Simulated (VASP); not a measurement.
Here is the system:

```
Al31O48
1.0
    9.17585    -4.80660     0.00041
    9.17585     4.80660     0.00041
    6.65764     0.00000     7.93570
Al O
31 48
Direct
  0.17600   0.17600   0.17600
  0.07400   0.07400   0.07400
  0.32359   0.32085   0.32699
  0.42600   0.42600   0.92600
  0.17600   0.17600   0.67600
  0.07400   0.07400   0.57400
  0.32400   0.32400   0.82400
  0.42600   0.92600   0.42600
  0.17600   0.67600   0.17600
  0.07400   0.57400   0.07400
  0.32400   0.82400   0.32400
  0.42600   0.92600   0.92600
  0.17600   0.67600   0.67600
  0.07854   0.57110   0.56790
  0.32400   0.82400   0.82400
  0.92600   0.42600   0.42600
  0.67600   0.17600   0.17600
  0.57400   0.07400   0.07400
  0.82400   0.32400   0.32400
  0.92600   0.42600   0.92600
  0.67600   0.17600   0.67600
  0.56946   0.07735   0.57445
  0.82400   0.32400   0.82400
  0.92600   0.92600   0.42600
  0.67600   0.67600   0.17600
  0.57637   0.57210   0.07260
  0.82400   0.82400   0.32400
  0.92600   0.92600   0.92600
  0.67600   0.67600   0.67600
  0.57400   0.57400   0.57400
  0.82400   0.82400   0.82400
  0.22200   0.02800   0.37500
  0.02800   0.37500   0.22200
  0.27800   0.47200   0.12500
  0.12500   0.27800   0.47200
  0.47200   0.12500   0.27800
  0.37500   0.22200   0.02800
  0.22200   0.02800   0.87500
  0.02800   0.37500   0.72200
  0.28056   0.46409   0.62632
  0.12500   0.27800   0.97200
  0.47200   0.12500   0.77800
  0.37400   0.22518   0.53053
  0.21735   0.52929   0.37542
  0.02800   0.87500   0.22200
  0.27800   0.97200   0.12500
  0.12500   0.77800   0.47200
  0.48030   0.62477   0.27331
  0.37500   0.72200   0.02800
  0.22200   0.52800   0.87500
  0.02800   0.87500   0.72200
  0.27800   0.97200   0.62500
  0.12500   0.77800   0.97200
  0.47200   0.62500   0.77800
  0.37500   0.72200   0.52800
  0.72200   0.02800   0.37500
  0.53468   0.37202   0.21870
  0.77800   0.47200   0.12500
  0.62863   0.27392   0.47173
  0.97200   0.12500   0.27800
  0.87500   0.22200   0.02800
  0.72200   0.02800   0.87500
  0.52800   0.37500   0.72200
  0.77800   0.47200   0.62500
  0.62500   0.27800   0.97200
  0.97200   0.12500   0.77800
  0.87500   0.22200   0.52800
  0.72200   0.52800   0.37500
  0.52800   0.87500   0.22200
  0.77800   0.97200   0.12500
  0.62500   0.77800   0.47200
  0.97200   0.62500   0.27800
  0.87500   0.72200   0.02800
  0.72200   0.52800   0.87500
  0.52800   0.87500   0.72200
  0.77800   0.97200   0.62500
  0.62500   0.77800   0.97200
  0.97200   0.62500   0.77800
  0.87500   0.72200   0.52800
```
Cell charge +2.

Computed with PBE GGA, VASP's PBE PAW potentials (set 64) (plane waves; VASP). Run with PREC = Normal, LREAL = Auto, ISYM = 0, NELECT = 379.0, EDIFF = 1E-5, 400 eV cut-off, 1×1×1 Γ-centred mesh, Gaussian smearing of 0.050 eV, potentials Al O. Starting moments (MAGMOM): 79*0.0127. The cell's moment is fixed (NUPDOWN = 1), which holds the several holes on oxygen in a low-spin state. A higher-spin state may lie lower and relax differently.

At this cut-off the stress carries a Pulay error, which pulls relaxed volumes low. The cell is charged, with a uniform compensating background. The supercell is sampled at Γ alone, which is coarse: total energies, pressure and levels can be off, energies of defects by several tenths of an eV.

### Question
The ions are relaxed. Predict the relaxed structure.

### Answer

```
Al31O48
1.0
    9.17585    -4.80660     0.00041
    9.17585     4.80660     0.00041
    6.65764     0.00000     7.93570
Al O
31 48
Direct
  0.17643   0.17669   0.17611
  0.07393   0.07412   0.07413
  0.32687   0.32547   0.32604
  0.42447   0.42818   0.92594
  0.16871   0.17618   0.68146
  0.07485   0.07409   0.57243
  0.32541   0.31984   0.82689
  0.42946   0.92654   0.42359
  0.17677   0.68274   0.16622
  0.07574   0.57132   0.07398
  0.32048   0.82897   0.32472
  0.42529   0.92670   0.92555
  0.17846   0.67676   0.67697
  0.07904   0.57261   0.57030
  0.32738   0.82340   0.82163
  0.92624   0.42285   0.42935
  0.68157   0.16802   0.17614
  0.57232   0.07467   0.07422
  0.82650   0.32460   0.32096
  0.92595   0.42506   0.92670
  0.67724   0.17674   0.67838
  0.56940   0.08021   0.57278
  0.82274   0.32625   0.82337
  0.92632   0.92564   0.42592
  0.67929   0.67735   0.17752
  0.57420   0.56816   0.07904
  0.82312   0.82316   0.32695
  0.92724   0.92709   0.92708
  0.67665   0.67646   0.67641
  0.57420   0.57357   0.57429
  0.82643   0.82555   0.82514
  0.22215   0.02834   0.37484
  0.02813   0.37486   0.22207
  0.27863   0.47210   0.12450
  0.12519   0.27845   0.47169
  0.47232   0.12481   0.27787
  0.37502   0.22185   0.02797
  0.22106   0.02732   0.87585
  0.02768   0.37607   0.72148
  0.25844   0.47374   0.64408
  0.12431   0.27789   0.97315
  0.47139   0.12472   0.77792
  0.37199   0.20750   0.53085
  0.20348   0.53218   0.37108
  0.02789   0.87572   0.22036
  0.27852   0.97295   0.12411
  0.12659   0.77702   0.46938
  0.47556   0.64655   0.25624
  0.37720   0.72057   0.02806
  0.22236   0.52929   0.87606
  0.02988   0.87505   0.72099
  0.27961   0.97013   0.62406
  0.12649   0.77893   0.96993
  0.47217   0.62525   0.77747
  0.37654   0.72003   0.52608
  0.72117   0.02724   0.37658
  0.53102   0.37124   0.20762
  0.77750   0.47090   0.12566
  0.64350   0.25819   0.47530
  0.97286   0.12412   0.27855
  0.87571   0.22081   0.02780
  0.72258   0.02777   0.87612
  0.52715   0.37551   0.72080
  0.77772   0.47202   0.62532
  0.62467   0.27880   0.96995
  0.97087   0.12570   0.77880
  0.87642   0.22166   0.52988
  0.72037   0.52678   0.37588
  0.53038   0.87648   0.22159
  0.77968   0.97013   0.12599
  0.62558   0.77744   0.47222
  0.96969   0.62381   0.27993
  0.87681   0.72112   0.02904
  0.72214   0.52798   0.87562
  0.52889   0.87524   0.72209
  0.77992   0.97012   0.62591
  0.62475   0.77842   0.97159
  0.97109   0.62511   0.77896
  0.87573   0.72180   0.52845
```
Cell charge +2. The cell ends with 1.00 μB, on the first 30 sites 0.00 0.00 0.00 0.00 0.00 0.00 0.00 0.00 0.00 0.00 0.00 0.00 0.00 0.00 0.00 0.00 0.00 0.00 0.00 0.00 0.00 -0.01 0.00 0.00 0.00 0.00 0.00 0.00 0.00 0.00 μB.

### Question
How much energy does the relaxation gain?

### Answer
The energy (σ→0) changes by -14.2 meV/atom, in 14 ionic steps.

| step | E(σ→0) (eV) | max force (eV/Å) | pressure (GPa) | volume (Å³) |
|---|---|---|---|---|
| 1 | -593.9403 | 1.862 | -11.41 | 699.98 |
| 2 | -594.6304 | 0.852 | -11.02 | 699.98 |
| 3 | -594.6772 | 0.891 | -11.00 | 699.98 |
| 4 | -594.9354 | 0.501 | -10.46 | 699.98 |
| 5 | -594.9359 | 0.507 | -10.44 | 699.98 |
| 6 | -595.0245 | 0.293 | -10.30 | 699.98 |
| 7 | -595.0269 | 0.271 | -10.27 | 699.98 |
| 8 | -595.0494 | 0.114 | -10.22 | 699.98 |
| 9 | -595.0497 | 0.121 | -10.21 | 699.98 |
| 10 | -595.0570 | 0.057 | -10.18 | 699.98 |
| 11 | -595.0574 | 0.073 | -10.17 | 699.98 |
| 12 | -595.0600 | 0.035 | -10.15 | 699.98 |
| 13 | -595.0604 | 0.052 | -10.14 | 699.98 |
| 14 | -595.0616 | 0.021 | -10.13 | 699.98 |

The cell is a supercell with a defect, built from Al2O3 (corundum): vac_Al, charge +2.
